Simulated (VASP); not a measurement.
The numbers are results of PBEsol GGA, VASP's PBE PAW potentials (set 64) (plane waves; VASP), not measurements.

VASP ran on this input.

### KPOINTS
```
Automatic mesh
0
Gamma
12 12 12
0 0 0
```

**POSCAR**
```
TbN
1
    0.0000000000     2.4441565415     2.4441565415
    2.4441565415     0.0000000000     2.4441565415
    2.4441565415     2.4441565415    -0.0000000000
Tb N
1 1
Direct
  0.0000000000   0.0000000000   0.0000000000
  0.5000000000   0.5000000000   0.5000000000
```

**INCAR**
```
ALGO = Normal
EDIFF = 1E-6
EDIFFG = -0.01
ENCUT = 520
GGA = PS
IBRION = 2
ISIF = 3
ISMEAR = 1
LASPH = T
LCHARG = F
LMAXMIX = 6
LREAL = F
LWAVE = F
NELM = 100
NSW = 60
PREC = Accurate
SIGMA = 0.1
SYSTEM = TbN
```

POTCAR, in this order: Tb_3 N (PBE.64 set). Program: vasp_std.

Output of the run:

**OSZICAR**
```
       N       E                     dE             d eps       ncg     rms          rms(c)
DAV:   1     0.476560271567E+02    0.47656E+02   -0.69020E+03  1584   0.119E+03
DAV:   2    -0.153831830828E+02   -0.63039E+02   -0.59394E+02  1909   0.261E+02
DAV:   3    -0.191579298155E+02   -0.37747E+01   -0.36997E+01  2109   0.482E+01
DAV:   4    -0.192310315141E+02   -0.73102E-01   -0.72853E-01  1904   0.664E+00
DAV:   5    -0.192327426293E+02   -0.17111E-02   -0.17104E-02  2021   0.815E-01    0.297E+01
DAV:   6    -0.173587392143E+02    0.18740E+01   -0.15823E+01  1880   0.246E+01    0.260E+01
DAV:   7    -0.172066355845E+02    0.15210E+00   -0.12016E+00  1763   0.797E+00    0.174E+01
DAV:   8    -0.172017093332E+02    0.49263E-02   -0.12080E-01  1736   0.355E+00    0.484E+00
DAV:   9    -0.171969002532E+02    0.48091E-02   -0.18482E-02  1830   0.103E+00    0.555E-01
DAV:  10    -0.171970142884E+02   -0.11404E-03   -0.47152E-04  1853   0.254E-01    0.430E-01
DAV:  11    -0.171969747766E+02    0.39512E-04   -0.11365E-04  1787   0.887E-02    0.242E-02
DAV:  12    -0.171969744888E+02    0.28781E-06   -0.23880E-06  1768   0.185E-02
   1 F= -.17196974E+02 E0= -.17197004E+02  d E =-.171970E+02
```

### OUTCAR
```
------------------------ aborting loop because EDIFF is reached ----------------------------------------
  FORCE on cell =-STRESS in cart. coord.  units (eV):
  Direction    XX          YY          ZZ          XY          YZ          ZX
  --------------------------------------------------------------------------------------
  Total       -0.0100443     -0.0100443     -0.0100443     -0.0000000      0.0000000      0.0000000
  in kB       -0.5510801     -0.5510801     -0.5510801     -0.0000000      0.0000000      0.0000000
  external PRESSURE =      -0.5510801 kB  Pullay stress =       0.0000000 kB
  volume of cell :       29.20
      direct lattice vectors                 reciprocal lattice vectors
     0.000000000  2.444156541  2.444156541    -0.204569548  0.204569548  0.204569548
     2.444156541  0.000000000  2.444156541     0.204569548 -0.204569548  0.204569548
     2.444156541  2.444156541  0.000000000     0.204569548  0.204569548 -0.204569548
  FREE ENERGIE OF THE ION-ELECTRON SYSTEM (eV)
  ---------------------------------------------------
  free  energy   TOTEN  =       -17.1969744888 eV

  energy  without entropy=      -17.1970623125  energy(sigma->0) =      -17.19700376

 reached required accuracy - stopping structural energy minimisation
```
(Selected blocks of OUTCAR.)

**OUTCAR**
```
 val. band max:        3.8922777013   @ k =   0.5000   0.5000   0.0000

 cond. band min:       4.0252586431   @ k =   0.0000   0.0000   0.0000


 Fermi energy:         3.9546349751

 k-point     1 :       0.0000    0.0000    0.0000
  band No.  band energies     occupation
      1     -16.1830      2.00000
      2     -16.1830      2.00000
      3     -16.1830      2.00000
      4      -8.9993      2.00000
      5       4.0253      0.07594
      6       4.0253      0.07594
      7       4.0253      0.07593
      8       7.0895      0.00000
      9       7.0895      0.00000
     10       7.0895      0.00000
     11       7.9486      0.00000

 k-point     2 :       0.0833    0.0000    0.0000
  band No.  band energies     occupation
      1     -16.2956      2.00000
      2     -16.1901      2.00000
      3     -16.1901      2.00000
      4      -8.8474      2.00000
      5       3.5274      2.00000
      6       3.7525      2.01493
      7       3.7525      2.01493
      8       7.1481      0.00000
      9       7.2817      0.00000
     10       7.2817      0.00000
     11       8.4080      0.00000

 k-point     3 :       0.1667    0.0000    0.0000
  band No.  band energies     occupation
      1     -16.5840      2.00000
      2     -16.2096      2.00000
      3     -16.2096      2.00000
      4      -8.4464      2.00000
      5       2.5008      2.00000
      6       3.1524      2.00000
      7       3.1524      2.00000
      8       7.2986      0.00000
      9       7.8057      0.00000
     10       7.8057      0.00000
     11       9.4426      0.00000

 k-point     4 :       0.2500    0.0000    0.0000
  band No.  band energies     occupation
      1     -16.9412      2.00000
      2     -16.2358      2.00000
      3     -16.2358      2.00000
      4      -7.9219      2.00000
      5       1.4266      2.00000
      6       2.5204      2.00000
      7       2.5204      2.00000
      8       7.6687      0.00000
      9       8.5897      0.00000
...
```

The 4f electrons are frozen in the core of the lanthanide potential, so 4f levels, which can set the real gap, and their magnetism are missing.

The structure comes from a measured TbN entry (Fm-3m) of the Crystallography Open Database, whose conditions weren't checked. It was relaxed first. The start is the result of an earlier pass.
